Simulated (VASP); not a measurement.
# VP2 (P-3m1) in VASP: a series of runs

The runs below take VP2 through relaxation of shape and atoms at fixed volume, single point, with PBEsol.

Everything below comes from runs of VASP 6.6.1. Logs are shortened: lines on timing, memory, paths and dates and some standing lists are left out, and cuts for length are marked.

### 1 The cell of the first run

The structure is trigonal, space group P-3m1 (No. 164). The conventional cell has a = 2.915 Å, b = 2.915 Å, c = 5.107 Å, α = 90.00°, β = 90.00°, γ = 120.00°. V (site symmetry -3m) has 6 P at 2.35 Å and 6 V at 2.92 Å within 3.1 Å. Within 3.1 Å of P (site symmetry 3m) lie 3 V at 2.35 Å and 9 P at 2.49 to 2.92 Å.

### 2 Relaxation of shape and atoms at fixed volume, PBEsol, collinear spin, ferromagnetic start (volume scaled by 0.960)

INCAR

```
  PREC = Accurate
  ENCUT = 600
  EDIFF = 1E-6
  ISMEAR = 0
  SIGMA = 0.05
  LREAL = F
  LASPH = T
  NELM = 150
  ALGO = Normal
  ISIF = 4
  LWAVE = F
  LCHARG = F
  ISPIN = 2
  MAGMOM = 0.05 0 0
  LORBIT = 11
  LMAXMIX = 4
  GGA = PS
  IBRION = 2
  NSW = 60
  EDIFFG = -0.01
```

KPOINTS

```
Automatic mesh
0
Gamma
  12 12 6
```

POSCAR

```
VP2
1.0
    2.9153433149      0.0000000000      0.0000000000
   -1.4576716575      2.5247613715      0.0000000000
    0.0000000000      0.0000000000      5.1071655606
V P
1 2
Direct
    0.0000000000      0.0000000000      0.0000000000
    0.3333333333      0.6666666667      0.3206875470
    0.6666666667      0.3333333333      0.6793124530
```

Potentials or basis: VASP PAW PBE potentials, release 64 (V_sv, P).

Command:

```sh
> cat potpaw_PBE.64/V_sv/POTCAR potpaw_PBE.64/P/POTCAR > POTCAR
> mpirun -np 1 vasp_std > vasp.out
```

OUTCAR:

```text
PREC = Accurate
   ENCUT = 600
   EDIFF = 1E-6
   ISMEAR = 0
   LREAL = F
   LASPH = T
   NELM = 150
   ISIF = 4
   ISPIN = 2
   LORBIT = 11
   GGA = PS
   IBRION = 2
   NSW = 60
   EDIFFG = -0.01

 ion  position               nearest neighbor table
   1  0.000  0.000  0.000-   2 2.35   3 2.35   3 2.35   2 2.35   3 2.35   2 2.35
   2  0.333  0.667  0.321-   1 2.35   1 2.35   1 2.35   3 2.49   3 2.49   3 2.49
   3  0.667  0.333  0.679-   1 2.35   1 2.35   1 2.35   2 2.49   2 2.49   2 2.49

  LATTYP: Found a hexagonal cell.
 ALAT       =     2.9153433149
 C/A-ratio  =     1.7518230304

  Lattice vectors:

 A1 = (   2.9153433149,   0.0000000000,   0.0000000000)
 A2 = (  -1.4576716575,   2.5247613715,   0.0000000000)
 A3 = (   0.0000000000,   0.0000000000,   5.1071655606)

Analysis of symmetry for initial positions (statically):
=====================================================================
 Subroutine PRICEL returns:
 Original cell was already a primitive cell.

 Routine SETGRP: Setting up the symmetry group for a
 hexagonal supercell.

 Subroutine GETGRP returns: Found 12 space group operations
 (whereof 12 operations were pure point group operations)
 out of a pool of 24 trial point group operations.

The static configuration has the point symmetry D_3d.

Analysis of symmetry for dynamics (positions and initial velocities):
=====================================================================
 Subroutine PRICEL returns:
 Original cell was already a primitive cell.

 Routine SETGRP: Setting up the symmetry group for a
 hexagonal supercell.

 Subroutine GETGRP returns: Found 12 space group operations
 (whereof 12 operations were pure point group operations)
 out of a pool of 24 trial point group operations.

The dynamic configuration has the point symmetry D_3d.

Analysis of structural, dynamic, and magnetic symmetry:
=====================================================================
 Subroutine PRICEL returns:
 Original cell was already a primitive cell.

 Routine SETGRP: Setting up the symmetry group for a
 hexagonal supercell.

 Subroutine GETGRP returns: Found 12 space group operations
 (whereof 12 operations were pure point group operations)
 out of a pool of 24 trial point group operations.

The overall configuration has the point symmetry D_3d.

 Subroutine INISYM returns: Found 12 space group operations
 (whereof 12 operations are pure point group operations),
 and found     1 'primitive' translations

----------------------------------------------------------------------------------------

                                     Primitive cell

  volume of cell :      37.5915

  direct lattice vectors                    reciprocal lattice vectors
     2.915343315  0.000000000  0.000000000     0.343012775  0.198038518  0.000000000
    -1.457671657  2.524761371  0.000000000     0.000000000  0.396077036  0.000000000
     0.000000000  0.000000000  5.107165561     0.000000000  0.000000000  0.195803325

  length of vectors
     2.915343315  2.915343315  5.107165561     0.396077036  0.396077036  0.195803325

  position of ions in fractional coordinates (direct lattice)
     0.000000000  0.000000000  0.000000000
     0.333333333  0.666666667  0.320687547
     0.666666667  0.333333333  0.679312453

  ion indices of the primitive-cell ions
   primitive index   ion index
                 1           1
                 2           2
                 3           3

----------------------------------------------------------------------------------------

 KPOINTS: Automatic mesh

Automatic generation of k-mesh.
 Grid dimensions read from file:
 generate k-points for:   12   12    6

 Generating k-lattice:

  Cartesian coordinates                     Fractional coordinates (reciprocal lattice)
     0.028584398  0.016503210  0.000000000     0.083333333  0.000000000  0.000000000
     0.000000000  0.033006420  0.000000000     0.000000000  0.083333333  0.000000000
     0.000000000  0.000000000  0.032633888     0.000000000  0.000000000  0.166666667

  Length of vectors
     0.033006420  0.033006420  0.032633888

  Shift w.r.t. Gamma in fractional coordinates (k-lattice)
     0.000000000  0.000000000  0.000000000

 Subroutine IBZKPT returns following result:
 ===========================================

 Found    100 irreducible k-points:

 Following reciprocal coordinates:
            Coordinates               Weight
  0.000000  0.000000  0.000000      1.000000
  0.083333  0.000000  0.000000      6.000000
  0.166667 -0.000000  0.000000      6.000000
  0.250000  0.000000  0.000000      6.000000
  0.333333  0.000000  0.000000      6.000000
  0.416667  0.000000  0.000000      6.000000
[... 16 lines left out ...]
  0.166667 -0.000000  0.166667      6.000000
  0.000000  0.166667  0.166667      6.000000
 [... further k-points ...]
   k-points           NKPTS =    100   k-points in BZ     NKDIM =    100   number of bands    NBANDS=     15
   number of dos      NEDOS =    301   number of ions     NIONS =      3
   total plane-waves  NPLWV =  24192
   dimension x,y,z NGX =    24 NGY =   24 NGZ =   42
   dimension x,y,z NGXF=    48 NGYF=   48 NGZF=   84
   ions per type =               1   2
   NGX,Y,Z   is equivalent  to a cutoff of  13.69, 13.69, 13.67 a.u.
   NGXF,Y,Z  is equivalent  to a cutoff of  27.37, 27.37, 27.34 a.u.
 SYSTEM =  unknown system
   PREC   = accura    normal or accurate (medium, high low for compatibility)
   ISTART =      0    job   : 0-new  1-cont  2-samecut
   ICHARG =      2    charge: 1-file 2-atom 10-const
   ISPIN  =      2    spin polarized calculation?
   LNONCOLLINEAR =      F non collinear calculations
   LSORBIT =      F    spin-orbit coupling
   LASPH  =      T    aspherical Exc in radial PAW
   ENCUT  =  600.0 eV  44.10 Ry    6.64 a.u.   5.82  5.82 10.20*2*pi/ulx,y,z
   NELM   =    150;   NELMIN=  2; NELMDL= -5     # of ELM steps
   EDIFF  = 0.1E-05   stopping-criterion for ELM
   LREAL  =      F    real-space projection
   EDIFFG = -.1E-01   stopping-criterion for IOM
   NSW    =     60    number of steps for IOM
   IBRION =      2    ionic relax: 0-MD 1-quasi-New 2-CG
   NFREE  =      1    steps in history (QN), initial steepest desc. (CG)
   ISIF   =      4    stress and relaxation
   ISYM   =      2    0-nonsym 1-usesym 2-fastsym
   POTIM  = 0.5000    time-step for ionic-motion
   TEBEG  =    0.0;   TEEND  =   0.0 temperature during run
   PSTRESS=    0.0 pullay stress
   NELECT =      23.0000    total number of electrons
   NUPDOWN=      -1.0000    fix difference up-down
   EMIN   =  10.00;   EMAX   =-10.00  energy-range for DOS
   EFERMI =   0.00;   METHOD = LEGACY
   ISMEAR =     0;   SIGMA  =   0.05  broadening in eV -4-tet -1-fermi 0-gaus
   EFERMI_NEDOS =   21; number of points for ismear=-14 and -15
   IALGO  =     38    algorithm
   IMIX   =      4    mixing-type and parameters
     AMIX     =   0.40;   BMIX     =  1.00
     AMIX_MAG =   1.60;   BMIX_MAG =  1.00
  volume/ion in A,a.u.               =      12.53        84.56
  Fermi-wavevector in a.u.,A,eV,Ry     =   1.389806  2.626352 26.280471  1.931560
  Thomas-Fermi vector in A             =   2.513801
   LORBIT       =     11    0 simple, 1 ext, 2 COOP (PROOUT), +10 PAW based schemes
   GGA     = PS    functional components
   LHFCALC =     F    Hartree Fock is set to
   AEXX    =    0.0000 exact exchange contribution
   IVDW    =     0    specifies the selected vdW correction
   LEPSILON=     F    determine dielectric tensor
   LRPA    =     F    only Hartree local field effects (RPA)
 conjugate gradient relaxation of ions
 spin polarized calculation
 Gauss-broadening in eV      SIGMA  =   0.05
  energy-cutoff  :      600.00
  volume of cell :       37.59
 maximum number of plane-waves:      1275
   NGX = 11   NGY = 11   NGZ = 21

--------------------------------------- Ionic step        1  -------------------------------------------

 number of electron      22.9999999 magnetization       0.0000578

 number of electron      22.9999999 magnetization      -0.0000061

 Free energy of the ion-electron system (eV)
  ---------------------------------------------------
  ext. energy  EPLUGINS =         0.00000000
  ---------------------------------------------------
  free energy    TOTEN  =       -22.41827346 eV

  energy without entropy =      -22.41656385  energy(sigma->0) =      -22.41741865

------------------------ aborting loop because EDIFF is reached ----------------------------------------

  FORCE on cell =-STRESS in cart. coord.  units (eV):
  Direction    XX          YY          ZZ          XY          YZ          ZX
  --------------------------------------------------------------------------------------
  -------------------------------------------------------------------------------------
  Total        1.5441841      1.5441841      1.8894735     -0.0000000     -0.0000000     -0.0000000
  in kB       65.8142130     65.8142130     80.5306873     -0.0000000     -0.0000000     -0.0000000
  external PRESSURE =      70.7197044 kB  Pullay stress =       0.0000000 kB

 VOLUME and BASIS-vectors are now :
 -----------------------------------------------------------------------------
  energy-cutoff  :      600.00
  volume of cell :       37.59
      direct lattice vectors                 reciprocal lattice vectors
     2.915343315  0.000000000  0.000000000     0.343012775  0.198038518  0.000000000
    -1.457671657  2.524761371  0.000000000     0.000000000  0.396077036  0.000000000
     0.000000000  0.000000000  5.107165561     0.000000000  0.000000000  0.195803325
[... 126 lines left out ...]
  FREE ENERGIE OF THE ION-ELECTRON SYSTEM (eV)
  ---------------------------------------------------
  free  energy   TOTEN  =       -22.4202443110 eV

  energy  without entropy=      -22.4183365274  energy(sigma->0) =      -22.41929042

--------------------------------------- Ionic step        5  -------------------------------------------

 number of electron      23.0000000 magnetization      -0.0000000

 number of electron      23.0000000 magnetization       0.0000000

 Free energy of the ion-electron system (eV)
  ---------------------------------------------------
  ext. energy  EPLUGINS =         0.00000000
  ---------------------------------------------------
  free energy    TOTEN  =       -22.42027167 eV

  energy without entropy =      -22.41831805  energy(sigma->0) =      -22.41929486

 E-fermi :  11.0627     XC(G=0): -12.5515

 val. band max:       11.0591780094   @ k =  -0.0833   0.3333   0.1667
 cond. band min:      11.0653961634   @ k =   0.4167   0.0833   0.3333
 fundamental gap:      0.0062181540
 Fermi energy:        11.0626802256

 spin component 1

 k-point     1 :       0.0000    0.0000    0.0000
  band No.  band energies     occupation
      1     -52.4801      1.00000
      2     -26.4841      1.00000
      3     -26.3428      1.00000
      4     -26.3428      1.00000
      5      -4.6504      1.00000
      6       0.7005      1.00000
      7       3.7258      1.00000
      8      10.1649      1.00000
      9      10.1649      1.00000
     10      10.5072      1.00000
     11      11.9114      0.00000
     12      11.9114      0.00000
     13      14.9760      0.00000
     14      14.9760      0.00000
     15      15.6579      0.00000
[... 397 lines left out ...]
 k-point    24 :       0.0000    0.1667    0.1667
  band No.  band energies     occupation
      1     -52.4680      1.00000
      2     -26.4673      1.00000
      3     -26.4314      1.00000
      4     -26.3630      1.00000
      5      -3.9523      1.00000
      6       0.6127      1.00000
      7       4.9773      1.00000
      8       9.0271      1.00000
      9      10.1921      1.00000
     10      10.2079      1.00000
     11      10.4295      1.00000
     12      11.6489      0.00000
     13      12.2946      0.00000
     14      13.8204      0.00000
     15      15.6701      0.00000

 [... further k-points ...]

 spin component 2

 k-point     1 :       0.0000    0.0000    0.0000
  band No.  band energies     occupation
      1     -52.4801      1.00000
      2     -26.4841      1.00000
      3     -26.3428      1.00000
      4     -26.3428      1.00000
      5      -4.6504      1.00000
      6       0.7005      1.00000
      7       3.7258      1.00000
      8      10.1649      1.00000
      9      10.1649      1.00000
     10      10.5072      1.00000
     11      11.9114      0.00000
     12      11.9114      0.00000
     13      14.9760      0.00000
     14      14.9760      0.00000
     15      15.6579      0.00000
[... 436 lines left out ...]
 POSITION                                       TOTAL-FORCE (eV/Angst)
 -----------------------------------------------------------------------------------
      0.00000      0.00000      0.00000         0.000000      0.000000      0.000000
     -0.00000      1.68192      1.65100        -0.000000     -0.000000      0.000134
      1.45658      0.84096      3.46380         0.000000      0.000000     -0.000134
 -----------------------------------------------------------------------------------
    total drift:                                0.000000      0.000000     -0.000000

  FREE ENERGIE OF THE ION-ELECTRON SYSTEM (eV)
  ---------------------------------------------------
  free  energy   TOTEN  =       -22.4202716731 eV

  energy  without entropy=      -22.4183180491  energy(sigma->0) =      -22.41929486

 reached required accuracy - stopping structural energy minimisation

 total charge

# of ion       s       p       d       tot
------------------------------------------
    1        2.267   6.276   3.316  11.859
    2        1.062   1.385   0.000   2.447
    3        1.062   1.385   0.000   2.447
--------------------------------------------------
tot          4.391   9.046   3.316  16.753

 magnetization (x)

# of ion       s       p       d       tot
------------------------------------------
    1       -0.000  -0.000   0.000   0.000
    2        0.000   0.000   0.000   0.000
    3        0.000   0.000   0.000   0.000
--------------------------------------------------
tot          0.000   0.000   0.000   0.000
```

It took 1.9 min on 1 thread of Intel Xeon 6975P-C (Granite Rapids), shared host; peak memory 0.25 GiB.

What came out:

- Free energy: -22.4203 eV
- Energy gained by relaxing: 0.7 meV/atom
- Ionic steps: 5
- Pressure after relaxing: 6.3 GPa
- Net moment: 0.00 μB per cell
- Valence electrons inside the program's atomic spheres: V 11.86; P 2.45

Step by step:
```tsv
step	energy change (eV)	largest force (eV/Å)	pressure (GPa)	volume (Å³)
1	0.0000	0.1630	7.07	37.59
2	-0.0017	0.0226	6.29	37.59
3	-0.0017	0.0359	6.36	37.59
4	-0.0020	0.0114	6.31	37.59
5	-0.0020	0.0001	6.29	37.59
```

Final structure:
```yaml
crystal:
  lattice:
    - [2.91317, 0.00000, 0.00000]
    - [-1.45658, 2.52288, 0.00000]
    - [0.00000, 0.00000, 5.11480]
  atoms:
    - { symbol: V, position: [0.00000, 0.00000, 0.00000] }
    - { symbol: P, position: [0.33333, 0.66667, 0.32279] }
    - { symbol: P, position: [0.66667, 0.33333, 0.67721] }
```

Levels at points of the mesh, in eV from the Fermi level:
Spin up:
```
           k point  band 9  band 10  band 11  band 12  band 13  band 14
(0.00, 0.00, 0.00)   -0.90    -0.56     0.85     0.85     3.91     3.91
(0.50, 0.00, 0.00)   -2.96    -2.29    -0.97    -0.61     0.03     2.41
(0.00, 0.00, 0.50)   -0.77    -0.77     0.74     0.74     2.74     2.74
(0.50, 0.00, 0.50)   -3.13    -2.02    -1.40     1.82     2.38     2.60
```
Spin down:
```
           k point  band 8  band 9  band 10  band 11  band 12  band 13  band 14  band 15
(0.00, 0.00, 0.00)   -0.90   -0.90    -0.56     0.85     0.85     3.91     3.91     4.60
(0.50, 0.00, 0.00)   -4.44   -2.96    -2.29    -0.97    -0.61     0.03     2.41     2.92
(0.00, 0.00, 0.50)   -2.96   -0.77    -0.77     0.74     0.74     2.74     2.74     4.01
(0.50, 0.00, 0.50)   -6.50   -3.13    -2.02    -1.40     1.82     2.38     2.60     2.73
```

Caveat: the cell differs from its parent crystal (volume scaled by 0.960); the PAW data sets were made with another functional, which shifts forces and pressure a little.

### 3 Single point, PBEsol, collinear spin, ferromagnetic start (volume scaled by 0.980)

INCAR

```
ALGO     = Normal         # electronic algorithm
EDIFF    = 1E-6           # SCF threshold, eV
ENCUT    = 520            # plane-wave cutoff, eV
GGA      = PS             # functional
ISIF     = 2              # what is computed and relaxed
ISMEAR   = 0              # smearing method
ISPIN    = 2              # spin polarisation
LASPH    = T              # aspherical terms in the spheres
LCHARG   = F              # write CHGCAR
LMAXMIX  = 4              # l up to which the mixer works
LORBIT   = 11             # projections on sites
LREAL    = F              # projectors in reciprocal space
LWAVE    = F              # write WAVECAR
MAGMOM   = 0.05 0 0       # initial moments
NBANDS   = 22             # bands
NELM     = 150            # most SCF steps
PREC     = Accurate       # precision mode
SIGMA    = 0.05           # smearing width, eV
```

KPOINTS

```
k-points
0
Gamma
  12 12 6
```

POSCAR

```
VP2
1.0
    2.9354497662      0.0000000000      0.0000000000
   -1.4677248831      2.5421740691      0.0000000000
    0.0000000000      0.0000000000      5.1423885051
V P
1 2
Direct
    0.0000000000      0.0000000000      0.0000000000
    0.3333333333      0.6666666667      0.3206875470
    0.6666666667      0.3333333333      0.6793124530
```

Potentials or basis: VASP PAW PBE potentials, release 64 (V_sv, P).

Command:

```sh
> cat potpaw_PBE.64/V_sv/POTCAR potpaw_PBE.64/P/POTCAR > POTCAR
> mpirun -np 1 vasp_std > vasp.out
```

Wall time 69 s (1 thread of Intel Xeon Platinum 8488C (Sapphire Rapids), shared host); peak memory 0.26 GiB.

It converged, with:

```yaml
Free_energy: -22.4426 eV
Pressure: 3.1 GPa
Largest_force: 0.015 eV/Å
Net_moment: 0.00 μB per cell
Valence_electrons_inside_the_program's_atomic_spheres: V 11.83; P 2.44
```

Forces in eV/Å, atoms in the order of the input:
```
V    0.000  0.000  0.000
P    0.000  0.000  0.015
P    0.000  0.000 -0.015
```

Levels at points of the mesh, in eV from the Fermi level:
Spin up:
```csv
k point,band 8,band 9,band 10,band 11,band 12,band 13,band 14,band 15
"(0.00, 0.00, 0.00)",-0.91,-0.91,-0.48,0.83,0.83,3.94,3.94,4.49
"(0.50, 0.00, 0.00)",-4.36,-2.90,-2.28,-0.98,-0.53,0.07,2.34,2.86
"(0.00, 0.00, 0.50)",-2.91,-0.79,-0.79,0.73,0.73,2.73,2.73,3.85
"(0.50, 0.00, 0.50)",-6.39,-3.05,-1.97,-1.33,1.76,2.33,2.62,2.64
```
Spin down:
| k point | band 7 | band 8 | band 9 | band 10 | band 11 | band 12 | band 13 | band 14 | band 15 | band 16 |
| --- | --- | --- | --- | --- | --- | --- | --- | --- | --- | --- |
| (0.00, 0.00, 0.00) | -7.23 | -0.91 | -0.91 | -0.48 | 0.83 | 0.83 | 3.94 | 3.94 | 4.49 | 4.49 |
| (0.50, 0.00, 0.00) | -7.08 | -4.36 | -2.90 | -2.28 | -0.98 | -0.53 | 0.07 | 2.34 | 2.86 | 4.16 |
| (0.00, 0.00, 0.50) | -3.53 | -2.91 | -0.79 | -0.79 | 0.73 | 0.73 | 2.73 | 2.73 | 3.85 | 6.46 |
| (0.50, 0.00, 0.50) | -6.66 | -6.39 | -3.05 | -1.97 | -1.33 | 1.76 | 2.33 | 2.62 | 2.64 | 3.16 |

Caveat: the cell differs from its parent crystal (volume scaled by 0.980); the PAW data sets were made with another functional, which shifts forces and pressure a little.

(Continued in part 2 of 2.)
